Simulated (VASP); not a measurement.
# YPt under strain, part 2 of 5

Aim: follow the pressure of YPt through compression, expansion and shear. All runs use PBEsol. Left out of this account: 1 further run (self-consistent run: a reference on another mesh). The start is a computed cell from the Materials Project.

VASP 6.6.1; PBEsol; plane waves and PAW (Y_sv, Pt).

Still holding for the runs below: Spin-orbit coupling is off here; with elements this heavy it splits and shifts levels by tenths of an eV or more.

So far, pressure (GPa): step 2 (bands, cell as listed) -3.45.

### Step 3. Bands, volume times 1.04

The cell is expanded evenly, with fractional positions held.

File INCAR:

```
SYSTEM = YPt
PREC = Accurate
ENCUT = 400
EDIFF = 1E-06
NELM = 100
ISMEAR = -1
SIGMA = 0.05
LREAL = .FALSE.
ALGO = Normal
GGA = PS
NBANDS = 64
LASPH = .TRUE.
LORBIT = 11
LWAVE = .FALSE.
LCHARG = .FALSE.
KPAR = 8
```

File POSCAR:

```
YPt
1.0
    7.1389582893      0.0000000000      0.0000000000
    0.0000000000      4.5730908534      0.0000000000
    0.0000000000      0.0000000000      5.6251944938
Y Pt
4 4
Direct
    0.1819799900      0.2500000000      0.6396335300
    0.8180200100      0.7500000000      0.3603664700
    0.3180200100      0.7500000000      0.1396335300
    0.6819799900      0.2500000000      0.8603664700
    0.0428388100      0.2500000000      0.1528810400
    0.9571611900      0.7500000000      0.8471189600
    0.4571611900      0.7500000000      0.6528810400
    0.5428388100      0.2500000000      0.3471189600
```

File KPOINTS:

```
Automatic mesh
0
Gamma
5 7 6
0 0 0
```

File KPOINTS_OPT:

```
Line mode
12
Line-mode
Reciprocal
  0.00000000   0.00000000   0.00000000 GAMMA
  0.00000000   0.50000000   0.00000000 X

  0.00000000   0.50000000   0.00000000 X
  0.00000000   0.50000000   0.50000000 S

  0.00000000   0.50000000   0.50000000 S
  0.00000000   0.00000000   0.50000000 Y

  0.00000000   0.00000000   0.50000000 Y
  0.00000000   0.00000000   0.00000000 GAMMA

  0.00000000   0.00000000   0.00000000 GAMMA
  0.50000000   0.00000000   0.00000000 Z

  0.50000000   0.00000000   0.00000000 Z
  0.50000000   0.50000000   0.00000000 U

  0.50000000   0.50000000   0.00000000 U
  0.50000000   0.50000000   0.50000000 R

  0.50000000   0.50000000   0.50000000 R
  0.50000000   0.00000000   0.50000000 T

  0.50000000   0.00000000   0.50000000 T
  0.50000000   0.00000000   0.00000000 Z

  0.00000000   0.00000000   0.50000000 Y
  0.50000000   0.00000000   0.50000000 T

  0.50000000   0.50000000   0.00000000 U
  0.00000000   0.50000000   0.00000000 X

  0.00000000   0.50000000   0.50000000 S
  0.50000000   0.50000000   0.50000000 R
```

The projector-augmented-wave data sets are Y_sv and Pt (PBE family, release 64).

The run is started by

```bash
$ mpirun -np 8 vasp_std
```

Output:

```text
[banner, memory and clock lines left out]
running    8 mpi-ranks, on    1 nodes
 distrk:  each k-point on    1 cores,    8 groups
 distr:  one band on    1 cores,    1 groups

 POSCAR found type information on POSCAR Y Pt
 POSCAR found :  2 types and       8 ions
 [... a notice as in an earlier step ...]

 [... a notice as in an earlier step ...]

 LDA part: xc-table for (Slater+PW92), standard interpolation
 POSCAR, INCAR and KPOINTS ok, starting setup
 FFT: planning ... GRIDC
 FFT: planning ... GRID_SOFT
 FFT: planning ... GRID
 WAVECAR not read
 entering main loop
       N       E                     dE             d eps       ncg     rms          rms(c)
DAV:   1     0.440251510696E+03    0.44025E+03   -0.34331E+04  6144   0.105E+03
DAV:   2    -0.324165615787E+02   -0.47267E+03   -0.44150E+03  6848   0.288E+02
DAV:   3    -0.645582106186E+02   -0.32142E+02   -0.31536E+02  8944   0.548E+01
DAV:   4    -0.671946832853E+02   -0.26365E+01   -0.26214E+01  8960   0.127E+01
DAV:   5    -0.672727785410E+02   -0.78095E-01   -0.78086E-01  8120   0.230E+00    0.613E+01
DAV:   6    -0.652935258596E+02    0.19793E+01   -0.23327E+00  6960   0.600E+00    0.373E+01
DAV:   7    -0.648153323976E+02    0.47819E+00   -0.30606E+00  7488   0.589E+00    0.755E+00
DAV:   8    -0.647754288478E+02    0.39904E-01   -0.72270E-01  7032   0.294E+00    0.301E+00
DAV:   9    -0.647271788345E+02    0.48250E-01   -0.24927E-01  6920   0.192E+00    0.148E+00
DAV:  10    -0.647264879938E+02    0.69084E-03   -0.82074E-03  7784   0.271E-01    0.355E-01
DAV:  11    -0.647264261221E+02    0.61872E-04   -0.17878E-03  7008   0.186E-01    0.261E-01
DAV:  12    -0.647264055280E+02    0.20594E-04   -0.13280E-04  7560   0.447E-02    0.265E-02
DAV:  13    -0.647264026035E+02    0.29245E-05   -0.12518E-05  6976   0.168E-02    0.146E-02
DAV:  14    -0.647264034453E+02   -0.84176E-06   -0.22511E-06  5816   0.687E-03
   1 F= -.64726403E+02 E0= -.64706582E+02  d E =-.396429E-01
 Start KPOINTS_OPT (optional k-point list driver)
k-point batch [1-48\144]
       N       E                     dE             ncg
DAV:   1    -0.215545177823E+04   -0.61565E+05     6144
DAV:   2    -0.251697619960E+05   -0.23014E+05     6880
DAV:   3    -0.267797154968E+05   -0.16100E+04     8912
DAV:   4    -0.269270864432E+05   -0.14737E+03     8992
DAV:   5    -0.269316382541E+05   -0.45518E+01     8024
DAV:   6    -0.269317001086E+05   -0.61855E-01     9040
DAV:   7    -0.269317011333E+05   -0.10246E-02     7968
DAV:   8    -0.269317011475E+05   -0.14247E-04     7208
DAV:   9    -0.269317011480E+05   -0.51565E-06     4800
[...]
k-point batch [97-144\144]
       N       E                     dE             ncg
DAV:   1    -0.209577721522E+04   -0.78838E+05     6144
DAV:   2    -0.251643714186E+05   -0.23069E+05     6880
DAV:   3    -0.267722060598E+05   -0.16078E+04     8912
DAV:   4    -0.269109524878E+05   -0.13875E+03     8896
DAV:   5    -0.269153407611E+05   -0.43883E+01     8048
DAV:   6    -0.269153901524E+05   -0.49391E-01     8784
DAV:   7    -0.269153910468E+05   -0.89438E-03     7976
DAV:   8    -0.269153910584E+05   -0.11593E-04     6856
DAV:   9    -0.269153910588E+05   -0.46984E-06     4792
```

The job ended after 85 s (8 MPI ranks of Intel Xeon 6975P-C (Granite Rapids), shared host; peak memory 5.1 GiB).

From OUTCAR (step 3):

```text
  LATTYP: Found a simple orthorhombic cell.
 ALAT       =     4.5730908534
 B/A-ratio  =     1.2300640145
 C/A-ratio  =     1.5610794795

 Found     48 irreducible k-points:

   dimension x,y,z NGX =    48 NGY =   30 NGZ =   40
   dimension x,y,z NGXF=    96 NGYF=   60 NGZF=   80

   ENCUT  =  400.0 eV  29.40 Ry    5.42 a.u.  11.64  7.46  9.17*2*pi/ulx,y,z

   NELECT =      84.0000    total number of electrons

 E-fermi :   5.6536

 k-point     1 :       0.0000    0.0000    0.0000
  band No.  band energies     occupation
    ...
     39       3.7928      2.00000
     40       3.9987      2.00000
     41       4.9827      2.00000
     42       5.3141      1.99775
     43       5.4285      1.97808
     44       5.7211      0.41167
     45       6.9927      0.00000
     46       7.2730      0.00000
     47       7.6487      0.00000
     48       7.6990      0.00000
    ...

 k-point     2 :       0.2000    0.0000    0.0000
  band No.  band energies     occupation
    ...
     38       3.6810      2.00000
     39       3.8116      2.00000
     40       3.9931      2.00000
     41       5.0921      1.99997
     42       5.5901      1.56126
     43       5.7667      0.18866
     44       5.8300      0.05701
     45       6.9907      0.00000
     46       7.1708      0.00000
     47       7.3536      0.00000
    ...

  Total       -7.7886511     -8.5535815     -8.2684199      0.0000000      0.0000000      0.0000000
  in kB      -67.9501805    -74.6236283    -72.1358061      0.0000000      0.0000000      0.0000000
  external PRESSURE =     -71.5698716 kB  Pullay stress =       0.0000000 kB

  energy-cutoff  :      400.00
  volume of cell :      183.65
      direct lattice vectors                 reciprocal lattice vectors
     7.138958289  0.000000000  0.000000000     0.140076459  0.000000000  0.000000000
     0.000000000  4.573090853  0.000000000     0.000000000  0.218670486  0.000000000
     0.000000000  0.000000000  5.625194494     0.000000000  0.000000000  0.177771631

 POSITION                                       TOTAL-FORCE (eV/Angst)
 -----------------------------------------------------------------------------------
      1.29915      1.14327      3.59806         0.038912     -0.000000      0.008815
      5.83981      3.42982      2.02713        -0.038912     -0.000000     -0.008815
      2.27033      3.42982      0.78547        -0.038912      0.000000      0.008815
      4.86863      1.14327      4.83973         0.038912     -0.000000     -0.008815
      0.30582      1.14327      0.85999        -0.049374      0.000000     -0.128818
      6.83313      3.42982      4.76521         0.049374     -0.000000      0.128818
      3.26365      3.42982      3.67258         0.049374     -0.000000     -0.128818
      3.87530      1.14327      1.95261        -0.049374     -0.000000      0.128818
 -----------------------------------------------------------------------------------
    total drift:                                0.000000      0.000000     -0.000000

  FREE ENERGIE OF THE ION-ELECTRON SYSTEM (eV)
  ---------------------------------------------------
  free  energy   TOTEN  =       -64.7264034453 eV

  energy  without entropy=      -64.6867605074  energy(sigma->0) =      -64.70658198

 total charge
# of ion       s       p       d       f       tot
--------------------------------------------------
    1        2.241   6.336   0.910   0.045   9.531
    2        2.241   6.336   0.910   0.045   9.531
    3        2.241   6.336   0.910   0.045   9.531
    4        2.241   6.336   0.910   0.045   9.531
    5        0.804   0.358   8.109   0.000   9.271
    6        0.804   0.358   8.109   0.000   9.271
    7        0.804   0.358   8.109   0.000   9.271
    8        0.804   0.358   8.109   0.000   9.271
--------------------------------------------------
tot         12.178  26.776  36.074   0.182  75.210

[... 4 parts as in an earlier step ...]

[... 6 further parts left out ...]
```

Numbers from this step:

| Property | Result |
| --- | --- |
| free energy (TOTEN) | -64.7264 eV |
| energy at zero smearing | -64.7066 eV |
| Fermi energy | 5.654 eV |
| pressure | -7.157 GPa |

The electronic bands at the labelled points (eV, zero at the Fermi level; # counts the bands kept):

| point | #23 | #24 | #25 | #26 | #27 | #28 | #29 | #30 |
| --- | --- | --- | --- | --- | --- | --- | --- | --- |
| Γ | -1.86 | -1.66 | -0.67 | -0.34 | -0.23 | 0.07 | 1.34 | 1.62 |
| 0.45 of the way | -1.72 | -1.43 | -0.88 | -0.15 | 0.23 | 0.54 | 0.64 | 0.82 |
| X | -1.86 | -1.86 | 0.02 | 0.02 | 0.29 | 0.29 | 0.82 | 0.82 |
| 0.55 of the way | -1.74 | -1.74 | -0.71 | -0.71 | 0.22 | 0.22 | 0.90 | 0.90 |
| S | -1.73 | -1.73 | -1.00 | -1.00 | 0.44 | 0.44 | 0.56 | 0.56 |
| 0.45 of the way | -1.46 | -1.46 | -0.62 | -0.62 | -0.13 | -0.13 | 0.91 | 0.91 |
| Y | -1.50 | -1.50 | -0.57 | -0.57 | 0.20 | 0.20 | 1.06 | 1.06 |
| 0.45 of the way | -1.62 | -1.56 | -1.27 | -0.42 | -0.22 | 1.08 | 1.10 | 1.14 |
| Γ | -1.86 | -1.66 | -0.67 | -0.34 | -0.23 | 0.07 | 1.34 | 1.62 |
| 0.45 of the way | -1.82 | -1.66 | -0.50 | -0.02 | 0.12 | 0.28 | 1.34 | 1.49 |
| Z | -1.70 | -1.70 | 0.16 | 0.16 | 0.69 | 0.69 | 1.07 | 1.07 |
| 0.45 of the way | -1.75 | -1.75 | -0.31 | -0.31 | 0.84 | 0.84 | 1.02 | 1.02 |
| U | -2.05 | -2.05 | 0.37 | 0.37 | 0.37 | 0.37 | 1.21 | 1.21 |
| 0.55 of the way | -2.01 | -2.01 | -0.22 | -0.22 | -0.22 | -0.22 | 1.49 | 1.49 |
| R | -1.95 | -1.95 | -0.70 | -0.70 | -0.70 | -0.70 | 1.74 | 1.74 |
| 0.55 of the way | -2.15 | -2.15 | -0.54 | -0.54 | 0.40 | 0.40 | 1.19 | 1.19 |
| T | -2.11 | -2.11 | 0.39 | 0.39 | 0.78 | 0.78 | 1.13 | 1.13 |
| 0.55 of the way | -1.85 | -1.85 | 0.28 | 0.28 | 0.52 | 0.52 | 1.08 | 1.08 |
| Z | -1.70 | -1.70 | 0.16 | 0.16 | 0.69 | 0.69 | 1.07 | 1.07 |
| jump to Y | -1.50 | -1.50 | -0.57 | -0.57 | 0.20 | 0.20 | 1.06 | 1.06 |
| 0.45 of the way | -1.91 | -1.91 | 0.13 | 0.13 | 0.28 | 0.28 | 1.03 | 1.03 |
| T | -2.11 | -2.11 | 0.39 | 0.39 | 0.78 | 0.78 | 1.13 | 1.13 |
| jump to U | -2.05 | -2.05 | 0.37 | 0.37 | 0.37 | 0.37 | 1.21 | 1.21 |
| 0.45 of the way | -2.01 | -2.01 | 0.27 | 0.27 | 0.35 | 0.35 | 0.90 | 0.90 |
| X | -1.86 | -1.86 | 0.02 | 0.02 | 0.29 | 0.29 | 0.82 | 0.82 |
| jump to S | -1.73 | -1.73 | -1.00 | -1.00 | 0.44 | 0.44 | 0.56 | 0.56 |

Of the projections kept (Y, Pt), the largest for each band there; the rest of the weight can lie on other orbitals:

| point | #23 | #24 | #25 | #26 | #27 | #28 | #29 | #30 |
| --- | --- | --- | --- | --- | --- | --- | --- | --- |
| Γ | Pt 0.94 | Pt 0.73 | Y 0.50 | Pt 0.51 | Y 0.69 | Y 0.60 | Y 0.61 | Y 0.68 |
| X | Pt 0.85 | Pt 0.85 | Y 0.60 | Y 0.60 | Y 0.59 | Y 0.59 | Y 0.67 | Y 0.67 |
| S | Pt 0.83 | Pt 0.83 | Pt 0.67 | Pt 0.67 | Y 0.63 | Y 0.63 | Y 0.58 | Y 0.58 |
| Y | Pt 0.83 | Pt 0.83 | Pt 0.57 | Pt 0.57 | Y 0.69 | Y 0.69 | Y 0.63 | Y 0.63 |
| Γ | Pt 0.94 | Pt 0.73 | Y 0.50 | Pt 0.51 | Y 0.69 | Y 0.60 | Y 0.61 | Y 0.68 |
| Z | Pt 0.75 | Pt 0.75 | Y 0.51 | Y 0.51 | Y 0.66 | Y 0.66 | Y 0.63 | Y 0.63 |

Force by atom:

| atom | x (eV/Å) | y (eV/Å) | z (eV/Å) | size |
| --- | --- | --- | --- | --- |
| Y1 | 0.039 | 0.000 | 0.009 | 0.040 |
| Y2 | -0.039 | 0.000 | -0.009 | 0.040 |
| Y3 | -0.039 | 0.000 | 0.009 | 0.040 |
| Y4 | 0.039 | 0.000 | -0.009 | 0.040 |
| Pt5 | -0.049 | 0.000 | -0.129 | 0.138 |
| Pt6 | 0.049 | 0.000 | 0.129 | 0.138 |
| Pt7 | 0.049 | 0.000 | -0.129 | 0.138 |
| Pt8 | -0.049 | 0.000 | 0.129 | 0.138 |

 The pressure is -7.16 GPa.

For the pressure, step 2 gave -3.45 GPa; this run, with cell volume +4.0 %, gives -7.16 GPa.

(Continued in part 3 of 5.)

[Lines on the potential files, build, host, timing and source positions are cut from VASP's logs without a mark.]

[Logs are printed without paths, hosts, clocks, repeated set-up lines and the standing remarks that a program may print on its own settings, such as how far it seeks lower states.]

[Hosts, paths, dates, database ids (printed as entryN), source tags and the programs' standing remarks are cut or masked in the printed files.]

[A measured line is paired with the nearest computed mode of its activity, which favours agreement.]

[In band tables of VASP the shares of atoms and orbitals are scaled to a sum of 1 inside the atoms' spheres.]
